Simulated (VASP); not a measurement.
# CrTe2 in VASP: single point with LDA

Aim: the single point of CrTe2 with LDA.

All numbers are computed with VASP 6.6.1; they aren't measurements. Logs are shortened: lines on timing, memory, paths and dates and some standing lists are left out, and cuts for length are marked.

### 1 The cell of the first run

The cell holds a slab with vacuum, 3 atoms: a = 3.385 Å, b = 3.385 Å, c = 30.970 Å, α = 90.00°, β = 90.00°, γ = 120.00°.

### 2 Single point, LDA

INCAR

```
PREC = Accurate ; ENCUT = 520
EDIFF = 1E-6 ; ISMEAR = 0
SIGMA = 0.08 ; LREAL = F
LASPH = T ; NELM = 100
ALGO = Normal ; ISIF = 2
LWAVE = F ; LCHARG = F
LDIPOL = T ; IDIPOL = 3
DIPOL = 0.5 0.5 0.310 ; NBANDS = 19
```

KPOINTS

```
Automatic mesh
0
Gamma
  12 12 1
```

POSCAR

```
CrTe2
1.0
   -2.9315604500      1.6925372100      0.0000000000
    0.0000000000     -3.3850744300      0.0000000000
    0.0000000000      0.0000000000     30.9699400800
Cr Te
1 2
Direct
    0.0000000000      0.0000000000      0.3104064229
    0.3333333333      0.6666666667      0.3648658552
    0.3333333333      0.6666666667      0.2559469907
```

Potentials or basis: VASP PAW LDA potentials, release 64 (Cr_pv, Te).

Started as:

```bash
$ cat potpaw_LDA.64/Cr_pv/POTCAR potpaw_LDA.64/Te/POTCAR > POTCAR
$ mpirun -np 1 vasp_std > vasp.out
```

OUTCAR:

```text
PREC = Accurate
   ENCUT = 520
   EDIFF = 1E-6
   ISMEAR = 0
   LREAL = F
   LASPH = T
   NELM = 100
   ISIF = 2

 ion  position               nearest neighbor table
   1  0.000  0.000  0.310-   3 2.58   3 2.58   2 2.58   3 2.58   2 2.58   2 2.58
   2  0.333  0.667  0.365-   1 2.58   1 2.58   1 2.58   3 3.37
   3  0.333  0.667  0.256-   1 2.58   1 2.58   1 2.58   2 3.37

  LATTYP: Found a hexagonal cell.
 ALAT       =     3.3850744274
 C/A-ratio  =     9.1489687284

  Lattice vectors:

 A1 = (  -2.9315604500,   1.6925372100,   0.0000000000)
 A2 = (   0.0000000000,  -3.3850744300,   0.0000000000)
 A3 = (   0.0000000000,   0.0000000000,  30.9699400800)

Analysis of symmetry for initial positions (statically):
=====================================================================
 Subroutine PRICEL returns:
 Original cell was already a primitive cell.

 Routine SETGRP: Setting up the symmetry group for a
 hexagonal supercell.

 Subroutine GETGRP returns: Found 12 space group operations
 (whereof  6 operations were pure point group operations)
 out of a pool of 24 trial point group operations.

The static configuration has the point symmetry C_3v.
 The point group associated with its full space group is D_3h.

Analysis of symmetry for dynamics (positions and initial velocities):
=====================================================================
 Subroutine PRICEL returns:
 Original cell was already a primitive cell.

 Routine SETGRP: Setting up the symmetry group for a
 hexagonal supercell.

 Subroutine GETGRP returns: Found 12 space group operations
 (whereof  6 operations were pure point group operations)
 out of a pool of 24 trial point group operations.

The dynamic configuration has the point symmetry C_3v.
 The point group associated with its full space group is D_3h.

 Subroutine INISYM returns: Found 12 space group operations
 (whereof  6 operations are pure point group operations),
 and found     1 'primitive' translations

----------------------------------------------------------------------------------------

                                     Primitive cell

  volume of cell :     307.3318

  direct lattice vectors                    reciprocal lattice vectors
    -2.931560450  1.692537210  0.000000000    -0.341115258  0.000000000  0.000000000
     0.000000000 -3.385074430  0.000000000    -0.170557629 -0.295414479  0.000000000
     0.000000000  0.000000000 30.969940080     0.000000000  0.000000000  0.032289375

  length of vectors
     3.385074427  3.385074430 30.969940080     0.341115258  0.341115258  0.032289375

  position of ions in fractional coordinates (direct lattice)
     0.000000000  0.000000000  0.310406423
     0.333333333  0.666666667  0.364865855
     0.333333333  0.666666667  0.255946991

  ion indices of the primitive-cell ions
   primitive index   ion index
                 1           1
                 2           2
                 3           3

----------------------------------------------------------------------------------------

 KPOINTS: Automatic mesh

Automatic generation of k-mesh.
 Grid dimensions read from file:
 generate k-points for:   12   12    1

 Generating k-lattice:

  Cartesian coordinates                     Fractional coordinates (reciprocal lattice)
    -0.028426272  0.000000000  0.000000000     0.083333333  0.000000000  0.000000000
    -0.014213136 -0.024617873  0.000000000     0.000000000  0.083333333  0.000000000
     0.000000000  0.000000000  0.032289375     0.000000000  0.000000000  1.000000000

  Length of vectors
     0.028426272  0.028426271  0.032289375

  Shift w.r.t. Gamma in fractional coordinates (k-lattice)
     0.000000000  0.000000000  0.000000000

 Subroutine IBZKPT returns following result:
 ===========================================

 Found     19 irreducible k-points:

 Following reciprocal coordinates:
            Coordinates               Weight
  0.000000  0.000000  0.000000      1.000000
  0.083333  0.000000  0.000000      6.000000
  0.166667  0.000000  0.000000      6.000000
  0.250000  0.000000  0.000000      6.000000
  0.333333  0.000000  0.000000      6.000000
  0.416667  0.000000  0.000000      6.000000
[... 11 lines left out ...]
  0.333333  0.250000  0.000000     12.000000
  0.333333  0.333333  0.000000      2.000000
   k-points           NKPTS =     19   k-points in BZ     NKDIM =     19   number of bands    NBANDS=     19
   number of dos      NEDOS =    301   number of ions     NIONS =      3
   total plane-waves  NPLWV = 188160
   dimension x,y,z NGX =    28 NGY =   28 NGZ =  240
   dimension x,y,z NGXF=    56 NGYF=   56 NGZF=  480
   ions per type =               1   2
   NGX,Y,Z   is equivalent  to a cutoff of  13.75, 13.75, 12.88 a.u.
   NGXF,Y,Z  is equivalent  to a cutoff of  27.50, 27.50, 25.77 a.u.
 SYSTEM =  unknown system
   PREC   = accura    normal or accurate (medium, high low for compatibility)
   ISTART =      0    job   : 0-new  1-cont  2-samecut
   ICHARG =      2    charge: 1-file 2-atom 10-const
   ISPIN  =      1    spin polarized calculation?
   LNONCOLLINEAR =      F non collinear calculations
   LSORBIT =      F    spin-orbit coupling
   LASPH  =      T    aspherical Exc in radial PAW
   ENCUT  =  520.0 eV  38.22 Ry    6.18 a.u.   6.29  6.29 57.58*2*pi/ulx,y,z
   NELM   =    100;   NELMIN=  2; NELMDL= -5     # of ELM steps
   EDIFF  = 0.1E-05   stopping-criterion for ELM
   LREAL  =      F    real-space projection
   EDIFFG = 0.1E-04   stopping-criterion for IOM
   NSW    =      0    number of steps for IOM
   IBRION =     -1    ionic relax: 0-MD 1-quasi-New 2-CG
   NFREE  =      0    steps in history (QN), initial steepest desc. (CG)
   ISIF   =      2    stress and relaxation
   ISYM   =      2    0-nonsym 1-usesym 2-fastsym
   POTIM  = 0.5000    time-step for ionic-motion
   TEBEG  =    0.0;   TEEND  =   0.0 temperature during run
   PSTRESS=    0.0 pullay stress
   NELECT =      24.0000    total number of electrons
   NUPDOWN=      -1.0000    fix difference up-down
   EMIN   =  10.00;   EMAX   =-10.00  energy-range for DOS
   EFERMI =   0.00;   METHOD = LEGACY
   ISMEAR =     0;   SIGMA  =   0.08  broadening in eV -4-tet -1-fermi 0-gaus
   EFERMI_NEDOS =   21; number of points for ismear=-14 and -15
   IALGO  =     38    algorithm
   IMIX   =      4    mixing-type and parameters
     AMIX     =   0.40;   BMIX     =  1.00
     AMIX_MAG =   1.60;   BMIX_MAG =  1.00
  volume/ion in A,a.u.               =     102.44       691.33
  Fermi-wavevector in a.u.,A,eV,Ry     =   0.699750  1.322335  6.662089  0.489650
  Thomas-Fermi vector in A             =   1.783714
   LORBIT       =      0    0 simple, 1 ext, 2 COOP (PROOUT), +10 PAW based schemes
   GGA     = CA    functional components
   LHFCALC =     F    Hartree Fock is set to
   AEXX    =    0.0000 exact exchange contribution
   IVDW    =     0    specifies the selected vdW correction
   LEPSILON=     F    determine dielectric tensor
   LRPA    =     F    only Hartree local field effects (RPA)
 non-spin polarized calculation
 Gauss-broadening in eV      SIGMA  =   0.08
  energy-cutoff  :      520.00
  volume of cell :      307.33
 maximum number of plane-waves:      8323
 NGX is ok and might be reduce to    28
   NGX = 13   NGY = 13   NGZ =115

 dipolmoment           0.000000      0.000000     -0.000018 electrons x Angstroem

 number of electron      24.0000001 magnetization

 dipolmoment           0.000000      0.000000      0.000008 electrons x Angstroem

 Free energy of the ion-electron system (eV)
  ---------------------------------------------------
  ext. energy  EPLUGINS =         0.00000000
  ---------------------------------------------------
  free energy    TOTEN  =       -18.40478986 eV

  energy without entropy =      -18.40478986  energy(sigma->0) =      -18.40478986

 E-fermi :  -1.8834     XC(G=0):  -2.7696

 val. band max:       -2.1855996004   @ k =   0.3333   0.3333   0.0000
 cond. band min:      -1.5804937897   @ k =   0.3333   0.3333   0.0000
 fundamental gap:      0.6051058107
 Fermi energy:        -1.8834394405

 k-point     1 :       0.0000    0.0000    0.0000
  band No.  band energies     occupation
      1     -44.5354      2.00000
      2     -44.4555      2.00000
      3     -44.4555      2.00000
      4     -15.5637      2.00000
      5     -14.4712      2.00000
      6      -7.4754      2.00000
[... 11 lines left out ...]
     18       2.4408      0.00000
     19       2.9230      0.00000

 k-point     2 :       0.0833    0.0000    0.0000
  band No.  band energies     occupation
      1     -44.5347      2.00000
      2     -44.4585      2.00000
      3     -44.4562      2.00000
      4     -15.4557      2.00000
      5     -14.3778      2.00000
      6      -7.3681      2.00000
[... 11 lines left out ...]
     18       2.5655      0.00000
     19       3.0446      0.00000

 k-point     3 :       0.1667    0.0000    0.0000
  band No.  band energies     occupation
      1     -44.5329      2.00000
      2     -44.4667      2.00000
      3     -44.4581      2.00000
      4     -15.1385      2.00000
      5     -14.1038      2.00000
      6      -7.0611      2.00000
[... 11 lines left out ...]
     18       2.9258      0.00000
     19       3.4066      0.00000

 k-point     4 :       0.2500    0.0000    0.0000
  band No.  band energies     occupation
      1     -44.5304      2.00000
      2     -44.4778      2.00000
      3     -44.4607      2.00000
      4     -14.6375      2.00000
      5     -13.6712      2.00000
      6      -6.6222      2.00000
[... 297 lines left out ...]
     18       3.8520      0.00000
     19       3.9588      0.00000

 k-point    18 :       0.3333    0.2500    0.0000
  band No.  band energies     occupation
      1     -44.5245      2.00000
      2     -44.4926      2.00000
      3     -44.4785      2.00000
      4     -12.8750      2.00000
      5     -12.1604      2.00000
      6      -7.3582      2.00000
[... 11 lines left out ...]
     18       3.3557      0.00000
     19       3.9460      0.00000

 k-point    19 :       0.3333    0.3333    0.0000
  band No.  band energies     occupation
      1     -44.5242      2.00000
      2     -44.4896      2.00000
      3     -44.4833      2.00000
      4     -12.7425      2.00000
      5     -12.0449      2.00000
      6      -6.9210      2.00000
[... 11 lines left out ...]
     18       2.6685      0.00000
     19       3.9446      0.00000

------------------------ aborting loop because EDIFF is reached ----------------------------------------

 vacuum level on the upper side and lower side of the slab       (xc-potential included)        -0.007        -0.007

  FORCE on cell =-STRESS in cart. coord.  units (eV):
  Direction    XX          YY          ZZ          XY          YZ          ZX
  --------------------------------------------------------------------------------------
  -------------------------------------------------------------------------------------
  Total        0.0140713      0.0140713      0.0584884      0.0000000     -0.0000000      0.0000000
  in kB        0.0733564      0.0733564      0.3049108      0.0000000     -0.0000000      0.0000000
  external PRESSURE =       0.1505412 kB  Pullay stress =       0.0000000 kB

 VOLUME and BASIS-vectors are now :
 -----------------------------------------------------------------------------
  energy-cutoff  :      520.00
  volume of cell :      307.33
      direct lattice vectors                 reciprocal lattice vectors
    -2.931560450  1.692537210  0.000000000    -0.341115258  0.000000000  0.000000000
     0.000000000 -3.385074430  0.000000000    -0.170557629 -0.295414479  0.000000000
     0.000000000  0.000000000 30.969940080     0.000000000  0.000000000  0.032289375

 POSITION                                       TOTAL-FORCE (eV/Angst)
 -----------------------------------------------------------------------------------
      0.00000      0.00000      9.61327         0.000000     -0.000000      0.000000
     -0.97719     -1.69254     11.29987        -0.000000      0.000000      0.019597
     -0.97719     -1.69254      7.92666         0.000000      0.000000     -0.019597
 -----------------------------------------------------------------------------------
    total drift:                                0.000000     -0.000000      0.000120

  FREE ENERGIE OF THE ION-ELECTRON SYSTEM (eV)
  ---------------------------------------------------
  free  energy   TOTEN  =       -18.4047898617 eV

  energy  without entropy=      -18.4047898609  energy(sigma->0) =      -18.40478986

 vacuum level on the upper side and lower side of the slab         2.896         2.896
```

Run time: 1.9 min. Hardware: 1 thread of AMD EPYC 9R45 (Zen 5), shared host; peak memory 0.37 GiB.

Results:

```
Free energy            : -18.4048 eV
Largest force          : 0.020 eV/Å
Band gap on the k mesh : 0.61 eV
```

Forces on the atoms (eV/Å):
```
Cr   0.000  0.000  0.000
Te   0.000  0.000  0.020
Te   0.000  0.000 -0.020
```

Caveat: spin-orbit coupling is left out, which moves the levels of the heavy elements. Spin polarisation is off, so any magnetic state and its effect on volume and gap are missing.
